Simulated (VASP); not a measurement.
# KRuO2 (P4/mmm) in VASP: further runs

The runs below take KRuO2 through relaxation of cell and atoms, with PBE.

All numbers are computed with VASP 6.6.1; they aren't measurements. Logs are shortened: lines on timing, memory, paths and dates and some standing lists are left out, and cuts for length are marked.

### 1 The structure

The structure is tetragonal, space group P4/mmm (No. 123). Conventional cell: a = 4.013 Å, b = 4.013 Å, c = 3.714 Å, α = 90.00°, β = 90.00°, γ = 90.00°. Around K (site symmetry 4/mmm) lie 8 O at 2.73 Å. Around Ru (site symmetry 4/mmm) lie 4 O at 2.01 Å. Around O (site symmetry mmm) lie 2 Ru at 2.01 Å.

The cell was built by a generator and needn't be a form met in nature.

### 2 Relaxation of cell and atoms, PBE

The input, INCAR:

```
PREC = Normal
ENCUT = 520
EDIFF = 1E-4
ISMEAR = 0
SIGMA = 0.15
LREAL = False
LASPH = True
NELM = 60
ALGO = Fast
ISIF = 3
LWAVE = False
LCHARG = False
GGA = PE
IBRION = 2
NSW = 24
EDIFFG = -0.08
```

The input, KPOINTS:

```
regular mesh
0
Gamma
  4 4 4
```

The input, POSCAR:

```
KRuO2
1.0
    4.0128465600      0.0000000000      0.0000000000
    0.0000000000      4.0128465600      0.0000000000
    0.0000000000      0.0000000000      3.7135369800
K Ru O
1 1 2
Direct
    0.5000000000      0.5000000000      0.5000000000
    0.0000000000      0.0000000000      0.0000000000
    0.5000000000      0.0000000000      0.0000000000
    0.0000000000      0.5000000000      0.0000000000
```

Potentials or basis: VASP PAW PBE potentials, release 64 (K_sv, Ru_pv, O).

Run with:

```
cat potpaw_PBE.64/K_sv/POTCAR potpaw_PBE.64/Ru_pv/POTCAR potpaw_PBE.64/O/POTCAR > POTCAR
mpirun -np 1 vasp_std > vasp.out
```

OUTCAR:

```text
PREC = Normal
   ENCUT = 520
   EDIFF = 1E-4
   ISMEAR = 0
   LREAL = False
   LASPH = True
   NELM = 60
   ISIF = 3
   GGA = PE
   IBRION = 2
   NSW = 24
   EDIFFG = -0.08

 ion  position               nearest neighbor table
   1  0.500  0.500  0.500-   3 2.73   4 2.73   3 2.73   4 2.73   3 2.73   3 2.73   4 2.73   4 2.73
                             2 3.39   2 3.39   2 3.39   2 3.39   2 3.39   2 3.39   2 3.39   2 3.39
   2  0.000  0.000  0.000-   3 2.01   4 2.01   4 2.01   3 2.01   1 3.39   1 3.39   1 3.39   1 3.39
                             1 3.39   1 3.39   1 3.39   1 3.39
   3  0.500  0.000  0.000-   2 2.01   2 2.01   1 2.73   1 2.73   1 2.73   1 2.73
   4  0.000  0.500  0.000-   2 2.01   2 2.01   1 2.73   1 2.73   1 2.73   1 2.73

  LATTYP: Found a simple tetragonal cell.
 ALAT       =     4.0128465600
 C/A-ratio  =     0.9254121543

  Lattice vectors:

 A1 = (   4.0128465600,   0.0000000000,   0.0000000000)
 A2 = (   0.0000000000,   4.0128465600,   0.0000000000)
 A3 = (   0.0000000000,   0.0000000000,   3.7135369800)

Analysis of symmetry for initial positions (statically):
=====================================================================
 Subroutine PRICEL returns:
 Original cell was already a primitive cell.

 Routine SETGRP: Setting up the symmetry group for a
 simple tetragonal supercell.

 Subroutine GETGRP returns: Found 16 space group operations
 (whereof 16 operations were pure point group operations)
 out of a pool of 16 trial point group operations.

The static configuration has the point symmetry D_4h.

Analysis of symmetry for dynamics (positions and initial velocities):
=====================================================================
 Subroutine PRICEL returns:
 Original cell was already a primitive cell.

 Routine SETGRP: Setting up the symmetry group for a
 simple tetragonal supercell.

 Subroutine GETGRP returns: Found 16 space group operations
 (whereof 16 operations were pure point group operations)
 out of a pool of 16 trial point group operations.

The dynamic configuration has the point symmetry D_4h.

 Subroutine INISYM returns: Found 16 space group operations
 (whereof 16 operations are pure point group operations),
 and found     1 'primitive' translations

----------------------------------------------------------------------------------------

                                     Primitive cell

  volume of cell :      59.7989

  direct lattice vectors                    reciprocal lattice vectors
     4.012846560  0.000000000  0.000000000     0.249199660  0.000000000  0.000000000
     0.000000000  4.012846560  0.000000000     0.000000000  0.249199660  0.000000000
     0.000000000  0.000000000  3.713536980     0.000000000  0.000000000  0.269285052

  length of vectors
     4.012846560  4.012846560  3.713536980     0.249199660  0.249199660  0.269285052

  position of ions in fractional coordinates (direct lattice)
     0.500000000  0.500000000  0.500000000
     0.000000000  0.000000000  0.000000000
     0.500000000  0.000000000  0.000000000
     0.000000000  0.500000000  0.000000000

  ion indices of the primitive-cell ions
   primitive index   ion index
                 1           1
                 2           2
                 3           3
                 4           4

----------------------------------------------------------------------------------------

 KPOINTS: regular mesh

Automatic generation of k-mesh.
 Grid dimensions read from file:
 generate k-points for:    4    4    4

 Generating k-lattice:

  Cartesian coordinates                     Fractional coordinates (reciprocal lattice)
     0.062299915  0.000000000  0.000000000     0.250000000  0.000000000  0.000000000
     0.000000000  0.062299915  0.000000000     0.000000000  0.250000000  0.000000000
     0.000000000  0.000000000  0.067321263     0.000000000  0.000000000  0.250000000

  Length of vectors
     0.062299915  0.062299915  0.067321263

  Shift w.r.t. Gamma in fractional coordinates (k-lattice)
     0.000000000  0.000000000  0.000000000

 Subroutine IBZKPT returns following result:
 ===========================================

 Found     18 irreducible k-points:

 Following reciprocal coordinates:
            Coordinates               Weight
  0.000000  0.000000  0.000000      1.000000
  0.250000  0.000000  0.000000      4.000000
  0.500000  0.000000  0.000000      2.000000
  0.250000  0.250000  0.000000      4.000000
  0.500000  0.250000  0.000000      4.000000
  0.500000  0.500000  0.000000      1.000000
[... 10 lines left out ...]
  0.500000  0.250000  0.500000      4.000000
  0.500000  0.500000  0.500000      1.000000
   k-points           NKPTS =     18   k-points in BZ     NKDIM =     18   number of bands    NBANDS=     21
   number of dos      NEDOS =    301   number of ions     NIONS =      4
   total plane-waves  NPLWV =  13824
   dimension x,y,z NGX =    24 NGY =   24 NGZ =   24
   dimension x,y,z NGXF=    48 NGYF=   48 NGZF=   48
   ions per type =               1   1   2
   NGX,Y,Z   is equivalent  to a cutoff of   9.94,  9.94, 10.74 a.u.
   NGXF,Y,Z  is equivalent  to a cutoff of  19.89, 19.89, 21.49 a.u.
 SYSTEM =  unknown system
   PREC   = normal    normal or accurate (medium, high low for compatibility)
   ISTART =      0    job   : 0-new  1-cont  2-samecut
   ICHARG =      2    charge: 1-file 2-atom 10-const
   ISPIN  =      1    spin polarized calculation?
   LNONCOLLINEAR =      F non collinear calculations
   LSORBIT =      F    spin-orbit coupling
   LASPH  =      T    aspherical Exc in radial PAW
   ENCUT  =  520.0 eV  38.22 Ry    6.18 a.u.   7.46  7.46  6.90*2*pi/ulx,y,z
   NELM   =     60;   NELMIN=  2; NELMDL= -5     # of ELM steps
   EDIFF  = 0.1E-03   stopping-criterion for ELM
   LREAL  =      F    real-space projection
   EDIFFG = -.8E-01   stopping-criterion for IOM
   NSW    =     24    number of steps for IOM
   IBRION =      2    ionic relax: 0-MD 1-quasi-New 2-CG
   NFREE  =      1    steps in history (QN), initial steepest desc. (CG)
   ISIF   =      3    stress and relaxation
   ISYM   =      2    0-nonsym 1-usesym 2-fastsym
   POTIM  = 0.5000    time-step for ionic-motion
   TEBEG  =    0.0;   TEEND  =   0.0 temperature during run
   PSTRESS=    0.0 pullay stress
   NELECT =      35.0000    total number of electrons
   NUPDOWN=      -1.0000    fix difference up-down
   EMIN   =  10.00;   EMAX   =-10.00  energy-range for DOS
   EFERMI =   0.00;   METHOD = LEGACY
   ISMEAR =     0;   SIGMA  =   0.15  broadening in eV -4-tet -1-fermi 0-gaus
   EFERMI_NEDOS =   21; number of points for ismear=-14 and -15
   IALGO  =     68    algorithm
   IMIX   =      4    mixing-type and parameters
     AMIX     =   0.40;   BMIX     =  1.00
     AMIX_MAG =   1.60;   BMIX_MAG =  1.00
  volume/ion in A,a.u.               =      14.95       100.89
  Fermi-wavevector in a.u.,A,eV,Ry     =   1.369409  2.587808 25.514753  1.875281
  Thomas-Fermi vector in A             =   2.495287
   LORBIT       =      0    0 simple, 1 ext, 2 COOP (PROOUT), +10 PAW based schemes
   GGA     = PE    functional components
   LHFCALC =     F    Hartree Fock is set to
   AEXX    =    0.0000 exact exchange contribution
   IVDW    =     0    specifies the selected vdW correction
   LEPSILON=     F    determine dielectric tensor
   LRPA    =     F    only Hartree local field effects (RPA)
 conjugate gradient relaxation of ions
 non-spin polarized calculation
 RMM-DIIS sequential band-by-band and
 Gauss-broadening in eV      SIGMA  =   0.15
  energy-cutoff  :      520.00
  volume of cell :       59.80
 maximum number of plane-waves:      1654
   NGX = 15   NGY = 15   NGZ = 13

--------------------------------------- Ionic step        1  -------------------------------------------

 number of electron      35.0000011 magnetization

 Free energy of the ion-electron system (eV)
  ---------------------------------------------------
  ext. energy  EPLUGINS =         0.00000000
  ---------------------------------------------------
  free energy    TOTEN  =       -24.03751010 eV

  energy without entropy =      -23.97063782  energy(sigma->0) =      -24.00407396

------------------------ aborting loop because EDIFF is reached ----------------------------------------

  FORCE on cell =-STRESS in cart. coord.  units (eV):
  Direction    XX          YY          ZZ          XY          YZ          ZX
  --------------------------------------------------------------------------------------
  -------------------------------------------------------------------------------------
  Total       -4.8965417     -4.8965417      0.9570502      0.0000000      0.0000000      0.0000000
  in kB     -131.1919485   -131.1919485     25.6420310      0.0000000      0.0000000      0.0000000
  external PRESSURE =     -78.9139554 kB  Pullay stress =       0.0000000 kB
[... 95 lines left out ...]
  FREE ENERGIE OF THE ION-ELECTRON SYSTEM (eV)
  ---------------------------------------------------
  free  energy   TOTEN  =       -24.2224075603 eV

  energy  without entropy=      -24.1651850496  energy(sigma->0) =      -24.19379630

[... ionic steps 4 to 9 ...]

--------------------------------------- Ionic step       10  -------------------------------------------

 number of electron      35.0000050 magnetization

------------------------ aborting loop because EDIFF is reached ----------------------------------------

  FORCE on cell =-STRESS in cart. coord.  units (eV):
  Direction    XX          YY          ZZ          XY          YZ          ZX
  --------------------------------------------------------------------------------------
  -------------------------------------------------------------------------------------
  Total        0.5116629      0.5116629      0.1229540      0.0000000     -0.0000000      0.0000000
  in kB       13.2079021     13.2079021      3.1738957      0.0000000     -0.0000000      0.0000000
  external PRESSURE =       9.8632333 kB  Pullay stress =       0.0000000 kB
[... 23 lines left out ...]
  energy  without entropy=      -24.3618569166  energy(sigma->0) =      -24.38678483

--------------------------------------- Ionic step       11  -------------------------------------------

 number of electron      35.0000023 magnetization

 E-fermi :   3.3993     XC(G=0):  -9.9867

 val. band max:        3.3828138089   @ k =   0.2500   0.0000   0.0000
 cond. band min:       3.4559568132   @ k =   0.2500   0.2500   0.5000
 fundamental gap:      0.0731430043
 Fermi energy:         3.3992605629

 k-point     1 :       0.0000    0.0000    0.0000
  band No.  band energies     occupation
      1     -40.3062      2.00000
      2     -40.3062      2.00000
      3     -39.2068      2.00000
      4     -26.0348      2.00000
      5     -15.8655      2.00000
      6     -15.2968      2.00000
[... 456 lines left out ...]
  energy  without entropy=      -24.3498939496  energy(sigma->0) =      -24.37679491

--------------------------------------- Ionic step       12  -------------------------------------------

 number of electron      35.0000042 magnetization

 Free energy of the ion-electron system (eV)
  ---------------------------------------------------
  ext. energy  EPLUGINS =         0.00000000
  ---------------------------------------------------
  free energy    TOTEN  =       -24.41396903 eV

  energy without entropy =      -24.36283316  energy(sigma->0) =      -24.38840110

 E-fermi :   3.5764     XC(G=0): -10.0739

 val. band max:        3.5580532624   @ k =   0.2500   0.0000   0.0000
 cond. band min:       3.6370176663   @ k =   0.2500   0.2500   0.5000
 fundamental gap:      0.0789644039
 Fermi energy:         3.5764082133

 k-point     1 :       0.0000    0.0000    0.0000
  band No.  band energies     occupation
      1     -40.1771      2.00000
      2     -40.1771      2.00000
      3     -39.0631      2.00000
      4     -25.8875      2.00000
      5     -15.8344      2.00000
      6     -15.2580      2.00000
[... 452 lines left out ...]
  FREE ENERGIE OF THE ION-ELECTRON SYSTEM (eV)
  ---------------------------------------------------
  free  energy   TOTEN  =       -24.4139690339 eV

  energy  without entropy=      -24.3628331598  energy(sigma->0) =      -24.38840110

 reached required accuracy - stopping structural energy minimisation
```

It took 2.1 min on 1 thread of Intel Xeon Platinum 8259CL at 2.50GHz (Skylake/Cascade Lake), shared host; peak memory 0.15 GiB.

What came out:

| Property | Result |
| --- | --- |
| Free energy | -24.4140 eV |
| Relaxed volume | 15.64 Å³/atom |
| Relaxed cell | a = 3.821 Å, b = 3.821 Å, c = 4.287 Å, α = 90.00°, β = 90.00°, γ = 90.00° |
| Space group after relaxing (to 0.05 Å) | P4/mmm (No. 123) |
| Energy gained by relaxing | 94.1 meV/atom |
| Ionic steps | 12 |
| Pressure after relaxing | 0.0 GPa |
| Band gap on the k mesh | none (metal or under the smearing width) |

The path:
```csv
step,energy change (eV),largest force (eV/Å),pressure (GPa),volume (Å³)
1,0.0000,0.0000,-7.89,59.80
2,-0.0717,0.0000,12.75,53.56
3,-0.1849,0.0000,2.37,56.13
4,-0.2340,0.0000,1.97,57.20
5,-0.3458,0.0000,1.63,60.30
6,-0.2399,0.0000,0.92,66.07
7,-0.3730,0.0000,1.40,61.86
8,-0.3746,0.0000,1.02,62.43
9,-0.3747,0.0000,1.01,62.27
10,-0.3742,0.0000,0.99,62.07
11,-0.3662,0.0000,-2.37,63.67
12,-0.3765,0.0000,0.01,62.57
```

Final structure:
```xyz
4
Lattice="3.8205 0.0000 0.0000 0.0000 3.8205 0.0000 0.0000 0.0000 4.2868" Properties=species:S:1:pos:R:3 pbc="T T T"
K     1.9103    1.9103    2.1434
Ru    0.0000    0.0000    0.0000
O     1.9103    0.0000    0.0000
O     0.0000    1.9103    0.0000
```

Levels at points of the mesh, in eV from the Fermi level:
```tsv
k point	band 15	band 16	band 17	band 18	band 19	band 20
(0.00, 0.00, 0.00)	-2.59	-2.20	-2.09	-1.59	-1.59	0.98
(0.50, 0.00, 0.00)	-3.71	-1.51	-1.47	0.77	1.19	2.96
(0.50, 0.50, 0.00)	-1.67	-1.46	1.18	1.18	1.39	6.59
(0.00, 0.00, 0.50)	-2.66	-2.18	-1.62	-1.62	-0.73	0.98
(0.50, 0.00, 0.50)	-3.41	-1.68	-0.64	0.76	1.13	3.34
(0.50, 0.50, 0.50)	-1.65	-0.06	1.17	1.17	1.50	2.48
```

Caveat: the k mesh is coarse (spacing up to 0.42 Å⁻¹), so the values aren't converged; an odd number of electrons without spin polarisation forces a metal; a magnetic or distorted state may lie lower; the relaxation stopped at a loose force limit of 0.08 eV/Å, so its end isn't a converged minimum.

### 3 Relaxation of cell and atoms, PBE

This run uses another cell than the first one, of 15.26 Å³/atom, 1.021 times its volume.

INCAR is that of step 2.

The input, KPOINTS:

```
regular mesh
0
Gamma
  5 4 3
```

The input, POSCAR:

```
KRuO2
1.0
    2.9477125400      0.0000000000      0.0000000000
    0.0000000000      3.6079988000      0.0000000000
    0.0000000000      0.0000000000      5.7393012300
K Ru O
1 1 2
Direct
    0.0000000000      0.5000000000      0.0000000000
    0.0000000000      0.0000000000      0.5000000000
    0.5000000000      0.0000000000      0.7303900100
    0.5000000000      0.0000000000      0.2696099900
```

Potentials or basis: VASP PAW PBE potentials, release 64 (K_sv, Ru_pv, O).

Run with:

```
cat potpaw_PBE.64/K_sv/POTCAR potpaw_PBE.64/Ru_pv/POTCAR potpaw_PBE.64/O/POTCAR > POTCAR
mpirun -np 1 vasp_std > vasp.out
```

It took 1.7 min on 1 thread of Intel Xeon Platinum 8259CL at 2.50GHz (Skylake/Cascade Lake), shared host; peak memory 0.15 GiB.

The run converged. Its results:

```
Free energy                            : -24.1009 eV
Relaxed volume                         : 13.77 Å³/atom
Relaxed cell                           : a = 2.831 Å, b = 3.093 Å, c = 6.293 Å, α = 90.00°, β = 90.00°, γ = 90.00°
Space group after relaxing (to 0.05 Å) : Pmmm (No. 47)
Energy gained by relaxing              : 56.1 meV/atom
Ionic steps                            : 16
Pressure after relaxing                : -0.6 GPa
Largest force after relaxing           : 0.006 eV/Å
Band gap on the k mesh                 : none (metal or under the smearing width)
```

Forces in eV/Å, atoms in the order of the input:
```
K    0.000  0.000  0.000
Ru   0.000  0.000  0.000
O    0.000  0.000 -0.006
O    0.000  0.000  0.006
```

Stress tensor (GPa, compression positive):
```
-0.75  0.00  0.00
 0.00 -0.50  0.00
 0.00  0.00 -0.48
```

Step by step:
```
step  energy change (eV)  largest force (eV/Å)  pressure (GPa)  volume (Å³)
   1              0.0000                0.5128           -1.43        61.04
   2             -0.0260                0.2694            2.44        59.84
   3             -0.0270                0.1447            2.15        60.02
   4             -0.0523                0.1778            1.33        60.15
   5             -0.1046                0.3277           -0.27        60.46
   6             -0.0862                0.4633           -3.46        60.70
   7             -0.1178                0.4654           -1.37        60.59
   8             -0.1525                0.0847           -3.27        59.82
   9             -0.1656                0.2834           -4.85        59.09
  10             -0.1832                0.2670           -4.23        58.22
  11             -0.2146                0.2172           -1.85        55.61
  12             -0.2163                0.2008           -1.32        54.91
  13             -0.2204                0.0675           -0.56        54.90
  14             -0.2220                0.0850            0.24        54.89
  15             -0.2234                0.0632            0.26        54.94
  16             -0.2244                0.0056           -0.58        55.09
```

Final structure:
```
CELL_PARAMETERS angstrom
2.83090 0.00000 0.00000
0.00000 3.09254 0.00000
0.00000 0.00000 6.29261
ATOMIC_POSITIONS crystal
K 0.00000 0.50000 0.00000
Ru 0.00000 0.00000 0.50000
O 0.50000 0.00000 0.72091
O 0.50000 0.00000 0.27909
```

Levels at points of the mesh, in eV from the Fermi level:
```tsv
k point	band 15	band 16	band 17	band 18	band 19	band 20
(0.00, 0.00, 0.00)	-2.60	-2.59	-1.46	-0.14	0.94	3.61
(0.00, 0.50, 0.00)	-2.53	-1.32	-0.86	0.42	1.44	3.73
```

Caveat: the k mesh is coarse (spacing up to 0.44 Å⁻¹), so the values aren't converged; an odd number of electrons without spin polarisation forces a metal; a magnetic or distorted state may lie lower; the relaxation stopped at a loose force limit of 0.08 eV/Å, so its end isn't a converged minimum.

(Part 1 of 2 ends here.)
